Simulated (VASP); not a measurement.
# LiInPt (P-6m2) in VASP: electric field gradients with PBEsol

Aim: the electric field gradients of LiInPt with PBEsol.

Program: VASP 6.6.1. These are calculated values, not measurements. Logs are shortened: lines on timing, memory, paths and dates and some standing lists are left out, and cuts for length are marked.

## Step 1: The cell of the first run

The structure is hexagonal, space group P-6m2 (No. 187). The conventional cell has a = 4.018 Å, b = 4.018 Å, c = 2.675 Å, α = 90.00°, β = 90.00°, γ = 120.00°. Within 3.1 Å of Li (site symmetry -6m2) lie 3 Pt at 2.32 Å and 2 Li at 2.67 Å and 6 In at 2.68 Å. In (site symmetry -6m2) has 2 In at 2.67 Å and 6 Li at 2.68 Å and 6 Pt at 2.68 Å within 3.5 Å. Within 3.1 Å of Pt (site symmetry -6m2) lie 3 Li at 2.32 Å and 2 Pt at 2.67 Å and 6 In at 2.68 Å.

## Step 2: Electric field gradients, PBEsol (12.46 Å³/atom)

INCAR

```
PREC = Accurate
ENCUT = 650
EDIFF = 1E-8
ISMEAR = -1
SIGMA = 0.05
LREAL = F
LASPH = T
NELM = 120
ALGO = Normal
ISIF = 2
LWAVE = F
LCHARG = F
GGA = PS
LEFG = T
NBANDS = 24
GGA_COMPAT = F
```

KPOINTS

```
Automatic mesh
0
Gamma
  9 9 12
```

POSCAR

```
LiInPt
1.0
    4.0179494252      0.0000000000      0.0000000000
   -2.0089747126      3.4796462734      0.0000000000
    0.0000000000      0.0000000000      2.6745969138
Li In Pt
1 1 1
Direct
    0.0000000000      0.0000000000      0.0000000000
    0.3333333333      0.6666666667      0.5000000000
    0.6666666667      0.3333333333      0.0000000000
```

Potentials or basis: VASP PAW PBE potentials, release 64 (Li_sv, In_d, Pt_sv_GW).

Launch:

```bash
cat potpaw_PBE.64/Li_sv/POTCAR potpaw_PBE.64/In_d/POTCAR potpaw_PBE.64/Pt_sv_GW/POTCAR > POTCAR
mpirun -np 1 vasp_std > vasp.out
```

OUTCAR:

```text
PREC = Accurate
   ENCUT = 650
   EDIFF = 1E-8
   ISMEAR = -1
   LREAL = F
   LASPH = T
   NELM = 120
   ISIF = 2
   GGA = PS

 ion  position               nearest neighbor table
   1  0.000  0.000  0.000-   3 2.32   3 2.32   3 2.32   2 2.68   2 2.68   2 2.68   2 2.68   2 2.68
                             2 2.68
   2  0.333  0.667  0.500-   1 2.68   1 2.68   3 2.68   3 2.68   3 2.68   3 2.68   1 2.68   1 2.68
                             1 2.68   1 2.68   3 2.68   3 2.68
   3  0.667  0.333  0.000-   1 2.32   1 2.32   1 2.32   2 2.68   2 2.68   2 2.68   2 2.68   2 2.68
                             2 2.68

  LATTYP: Found a hexagonal cell.
 ALAT       =     4.0179494252
 C/A-ratio  =     0.6656621651

  Lattice vectors:

 A1 = (   4.0179494252,   0.0000000000,   0.0000000000)
 A2 = (  -2.0089747126,   3.4796462734,   0.0000000000)
 A3 = (   0.0000000000,   0.0000000000,   2.6745969138)

Analysis of symmetry for initial positions (statically):
=====================================================================
 Subroutine PRICEL returns:
 Original cell was already a primitive cell.

 Routine SETGRP: Setting up the symmetry group for a
 hexagonal supercell.

 Subroutine GETGRP returns: Found 12 space group operations
 (whereof 12 operations were pure point group operations)
 out of a pool of 24 trial point group operations.

The static configuration has the point symmetry D_3h.

Analysis of symmetry for dynamics (positions and initial velocities):
=====================================================================
 Subroutine PRICEL returns:
 Original cell was already a primitive cell.

 Routine SETGRP: Setting up the symmetry group for a
 hexagonal supercell.

 Subroutine GETGRP returns: Found 12 space group operations
 (whereof 12 operations were pure point group operations)
 out of a pool of 24 trial point group operations.

The dynamic configuration has the point symmetry D_3h.

 Subroutine INISYM returns: Found 12 space group operations
 (whereof 12 operations are pure point group operations),
 and found     1 'primitive' translations

----------------------------------------------------------------------------------------

                                     Primitive cell

  volume of cell :      37.3937

  direct lattice vectors                    reciprocal lattice vectors
     4.017949425  0.000000000  0.000000000     0.248883173  0.143692767  0.000000000
    -2.008974713  3.479646273  0.000000000     0.000000000  0.287385533  0.000000000
     0.000000000  0.000000000  2.674596914     0.000000000  0.000000000  0.373888116

  length of vectors
     4.017949425  4.017949425  2.674596914     0.287385533  0.287385533  0.373888116

  position of ions in fractional coordinates (direct lattice)
     0.000000000  0.000000000  0.000000000
     0.333333333  0.666666667  0.500000000
     0.666666667  0.333333333  0.000000000

  ion indices of the primitive-cell ions
   primitive index   ion index
                 1           1
                 2           2
                 3           3

----------------------------------------------------------------------------------------

 KPOINTS: Automatic mesh

Automatic generation of k-mesh.
 Grid dimensions read from file:
 generate k-points for:    9    9   12

 Generating k-lattice:

  Cartesian coordinates                     Fractional coordinates (reciprocal lattice)
     0.027653686  0.015965863  0.000000000     0.111111111  0.000000000  0.000000000
     0.000000000  0.031931726  0.000000000     0.000000000  0.111111111  0.000000000
     0.000000000  0.000000000  0.031157343     0.000000000  0.000000000  0.083333333

  Length of vectors
     0.031931726  0.031931726  0.031157343

  Shift w.r.t. Gamma in fractional coordinates (k-lattice)
     0.000000000  0.000000000  0.000000000

 Subroutine IBZKPT returns following result:
 ===========================================

 Found     84 irreducible k-points:

 Following reciprocal coordinates:
            Coordinates               Weight
  0.000000  0.000000  0.000000      1.000000
  0.111111  0.000000  0.000000      6.000000
  0.222222  0.000000  0.000000      6.000000
  0.333333  0.000000  0.000000      6.000000
  0.444444  0.000000  0.000000      6.000000
  0.111111  0.111111  0.000000      6.000000
[... 16 lines left out ...]
  0.333333  0.222222  0.083333     24.000000
  0.333333  0.333333  0.083333      4.000000
 [... further k-points ...]
   k-points           NKPTS =     84   k-points in BZ     NKDIM =     84   number of bands    NBANDS=     24
   number of dos      NEDOS =    301   number of ions     NIONS =      3
   total plane-waves  NPLWV =  31104
   dimension x,y,z NGX =    36 NGY =   36 NGZ =   24
   dimension x,y,z NGXF=    72 NGYF=   72 NGZF=   48
   ions per type =               1   1   1
   NGX,Y,Z   is equivalent  to a cutoff of  14.90, 14.90, 14.92 a.u.
   NGXF,Y,Z  is equivalent  to a cutoff of  29.79, 29.79, 29.84 a.u.
 SYSTEM =  unknown system
   PREC   = accura    normal or accurate (medium, high low for compatibility)
   ISTART =      0    job   : 0-new  1-cont  2-samecut
   ICHARG =      2    charge: 1-file 2-atom 10-const
   ISPIN  =      1    spin polarized calculation?
   LNONCOLLINEAR =      F non collinear calculations
   LSORBIT =      F    spin-orbit coupling
   LASPH  =      T    aspherical Exc in radial PAW
   ENCUT  =  650.0 eV  47.77 Ry    6.91 a.u.   8.35  8.35  5.56*2*pi/ulx,y,z
   NELM   =    120;   NELMIN=  2; NELMDL= -5     # of ELM steps
   EDIFF  = 0.1E-07   stopping-criterion for ELM
   LREAL  =      F    real-space projection
   EDIFFG = 0.1E-06   stopping-criterion for IOM
   NSW    =      0    number of steps for IOM
   IBRION =     -1    ionic relax: 0-MD 1-quasi-New 2-CG
   NFREE  =      0    steps in history (QN), initial steepest desc. (CG)
   ISIF   =      2    stress and relaxation
   ISYM   =      2    0-nonsym 1-usesym 2-fastsym
   POTIM  = 0.5000    time-step for ionic-motion
   TEBEG  =    0.0;   TEEND  =   0.0 temperature during run
   PSTRESS=    0.0 pullay stress
   NELECT =      34.0000    total number of electrons
   NUPDOWN=      -1.0000    fix difference up-down
   EMIN   =  10.00;   EMAX   =-10.00  energy-range for DOS
   EFERMI =   0.00;   METHOD = LEGACY
   ISMEAR =    -1;   SIGMA  =   0.05  broadening in eV -4-tet -1-fermi 0-gaus
   EFERMI_NEDOS =   21; number of points for ismear=-14 and -15
   IALGO  =     38    algorithm
   IMIX   =      4    mixing-type and parameters
     AMIX     =   0.40;   BMIX     =  1.00
     AMIX_MAG =   1.60;   BMIX_MAG =  1.00
  volume/ion in A,a.u.               =      12.46        84.11
  Fermi-wavevector in a.u.,A,eV,Ry     =   1.585995  2.997096 34.223828  2.515380
  Thomas-Fermi vector in A             =   2.685374
   LORBIT       =      0    0 simple, 1 ext, 2 COOP (PROOUT), +10 PAW based schemes
   GGA     = PS    functional components
   LHFCALC =     F    Hartree Fock is set to
   AEXX    =    0.0000 exact exchange contribution
   IVDW    =     0    specifies the selected vdW correction
   LEPSILON=     F    determine dielectric tensor
   LRPA    =     F    only Hartree local field effects (RPA)
 non-spin polarized calculation
  energy-cutoff  :      650.00
  volume of cell :       37.39
 maximum number of plane-waves:      1439
 NGX is ok and might be reduce to    36
   NGX = 17   NGY = 17   NGZ = 11

 number of electron      34.0000002 magnetization

 Free energy of the ion-electron system (eV)
  ---------------------------------------------------
  ext. energy  EPLUGINS =         0.00000000
  ---------------------------------------------------
  free energy    TOTEN  =       -12.32867794 eV

  energy without entropy =      -12.32222803  energy(sigma->0) =      -12.32545298

 E-fermi :  11.7283     XC(G=0): -12.9931

 val. band max:       11.7091177961   @ k =   0.3333   0.1111   0.1667
 cond. band min:      11.8053255712   @ k =   0.2222   0.0000   0.1667
 fundamental gap:      0.0962077750
 Fermi energy:        11.7282977435

 k-point     1 :       0.0000    0.0000    0.0000
  band No.  band energies     occupation
      1     -87.3252      2.00000
      2     -41.4658      2.00000
      3     -41.4658      2.00000
      4     -41.3617      2.00000
      5     -33.5224      2.00000
      6      -4.2647      2.00000
[... 16 lines left out ...]
     23      20.4464      0.00000
     24      29.2868      0.00000

 k-point     2 :       0.1111    0.0000    0.0000
  band No.  band energies     occupation
      1     -87.3249      2.00000
      2     -41.4666      2.00000
      3     -41.4658      2.00000
      4     -41.3617      2.00000
      5     -33.5213      2.00000
      6      -4.2605      2.00000
[... 16 lines left out ...]
     23      20.7426      0.00000
     24      28.5542      0.00000

 k-point     3 :       0.2222    0.0000    0.0000
  band No.  band energies     occupation
      1     -87.3249      2.00000
      2     -41.4689      2.00000
      3     -41.4661      2.00000
      4     -41.3617      2.00000
      5     -33.5189      2.00000
      6      -4.2499      2.00000
[... 16 lines left out ...]
     23      22.6375      0.00000
     24      27.7400      0.00000

 k-point     4 :       0.3333    0.0000    0.0000
  band No.  band energies     occupation
      1     -87.3249      2.00000
      2     -41.4715      2.00000
      3     -41.4663      2.00000
      4     -41.3617      2.00000
      5     -33.5162      2.00000
      6      -4.2381      2.00000
[... 16 lines left out ...]
     23      24.9311      0.00000
     24      27.0125      0.00000

 k-point     5 :       0.4444    0.0000    0.0000
  band No.  band energies     occupation
      1     -87.3250      2.00000
      2     -41.4732      2.00000
      3     -41.4665      2.00000
      4     -41.3617      2.00000
      5     -33.5145      2.00000
      6      -4.2304      2.00000
[... 451 lines left out ...]
 k-point    22 :       0.2222    0.2222    0.0833
  band No.  band energies     occupation
      1     -87.3237      2.00000
      2     -41.4691      2.00000
      3     -41.4650      2.00000
      4     -41.3874      2.00000
      5     -33.5129      2.00000
      6      -4.1274      2.00000
[... 16 lines left out ...]
     23      24.6092      0.00000
     24      26.0436      0.00000

 k-point    23 :       0.3333    0.2222    0.0833
  band No.  band energies     occupation
      1     -87.3237      2.00000
      2     -41.4697      2.00000
      3     -41.4657      2.00000
      4     -41.3873      2.00000
      5     -33.5116      2.00000
      6      -4.1207      2.00000
[... 16 lines left out ...]
     23      25.1671      0.00000
     24      25.7159      0.00000

 k-point    24 :       0.3333    0.3333    0.0833
  band No.  band energies     occupation
      1     -87.3237      2.00000
      2     -41.4694      2.00000
      3     -41.4666      2.00000
      4     -41.3873      2.00000
      5     -33.5112      2.00000
      6      -4.1180      2.00000
[... 16 lines left out ...]
     23      25.3419      0.00000
     24      25.8817      0.00000

 [... further k-points ...]

------------------------ aborting loop because EDIFF is reached ----------------------------------------

  FORCE on cell =-STRESS in cart. coord.  units (eV):
  Direction    XX          YY          ZZ          XY          YZ          ZX
  --------------------------------------------------------------------------------------
  -------------------------------------------------------------------------------------
  Total       10.7921798     10.7921798     10.7198270      0.0000000     -0.0000000     -0.0000000
  in kB      462.4042877    462.4042877    459.3042435      0.0000000     -0.0000000     -0.0000000
  external PRESSURE =     461.3709396 kB  Pullay stress =       0.0000000 kB

 VOLUME and BASIS-vectors are now :
 -----------------------------------------------------------------------------
  energy-cutoff  :      650.00
  volume of cell :       37.39
      direct lattice vectors                 reciprocal lattice vectors
     4.017949425  0.000000000  0.000000000     0.248883173  0.143692767  0.000000000
    -2.008974713  3.479646273  0.000000000     0.000000000  0.287385533  0.000000000
     0.000000000  0.000000000  2.674596914     0.000000000  0.000000000  0.373888116

 POSITION                                       TOTAL-FORCE (eV/Angst)
 -----------------------------------------------------------------------------------
      0.00000      0.00000      0.00000         0.000000     -0.000000      0.000000
     -0.00000      2.31976      1.33730         0.000000      0.000000      0.000000
      2.00897      1.15988      0.00000        -0.000000      0.000000      0.000000
 -----------------------------------------------------------------------------------
    total drift:                               -0.000001      0.000001      0.000000

  FREE ENERGIE OF THE ION-ELECTRON SYSTEM (eV)
  ---------------------------------------------------
  free  energy   TOTEN  =       -12.3286779353 eV

  energy  without entropy=      -12.3222280322  energy(sigma->0) =      -12.32545298

 Electric field gradients (V/A^2)
---------------------------------------------------------------------
 ion       V_xx      V_yy      V_zz      V_xy      V_xz      V_yz
---------------------------------------------------------------------
   1      -0.708    -0.711     1.419    -0.003    -0.000     0.000
   2       1.825     1.827    -3.652     0.001     0.000     0.000
   3     103.847   103.847  -207.693     0.000     0.000     0.000
---------------------------------------------------------------------

 Electric field gradients after diagonalization (V/A^2)
 (convention: |V_zz| > |V_xx| > |V_yy|)
----------------------------------------------------------------------
 ion       V_xx      V_yy      V_zz     asymmetry (V_yy - V_xx)/ V_zz
----------------------------------------------------------------------
   1      -0.713    -0.706     1.419       0.005
   2       1.827     1.824    -3.652       0.001
   3     103.847   103.847  -207.693       0.000
----------------------------------------------------------------------

           NMR quadrupolar parameters

 Cq : quadrupolar parameter    Cq=e*Q*V_zz/h
 eta: asymmetry parameters     (V_yy - V_xx)/ V_zz
 Q  : nuclear electric quadrupole moment in mb (millibarn)
----------------------------------------------------------------------
 ion       Cq(MHz)       eta       Q (mb)
----------------------------------------------------------------------
   1       0.003       0.005       1.000
   2      -0.009       0.001       1.000
   3      -0.502       0.000       1.000
----------------------------------------------------------------------
```

Wall time 57 s (1 thread of Intel Xeon 6975P-C (Granite Rapids), shared host); peak memory 0.27 GiB.

What came out:

| Quantity | Value |
| --- | --- |
| Free energy | -12.3287 eV |
| Pressure | 46.1 GPa |
| Band gap on the k mesh | zero (bands 17 and 18 overlap by 6.09 eV) |
| Largest electric field gradient by atom | Li +1.4; In -3.7; Pt -207.7 V/Å² |

Levels at points of the mesh, in eV from the Fermi level:
```tsv
k point	band 14	band 15	band 16	band 17	band 18	band 19	band 20	band 21
(0.00, 0.00, 0.00)	-5.76	-2.17	-2.17	2.61	2.61	5.08	5.77	5.77
(0.00, 0.00, 0.50)	-5.00	-3.81	-3.81	1.24	5.77	5.77	7.08	7.34
```

Electric field gradients, principal values (V/Å²):
| atom | least | middle | greatest (by size) |
| --- | --- | --- | --- |
| 1 Li | -0.706 | -0.713 | 1.419 |
| 2 In | 1.824 | 1.827 | -3.652 |
| 3 Pt | 103.847 | 103.847 | -207.693 |

Caveat: the cell stands under pressure; without QUAD_EFG the Cq values of the log hold for a quadrupole moment of 1 mb, not for the nuclei; the PAW data sets were made with another functional, which shifts forces and pressure a little; spin-orbit coupling is left out, which moves the levels of the heavy elements.

The gap in the log of VASP goes by the Fermi energy; the results here count the filled bands.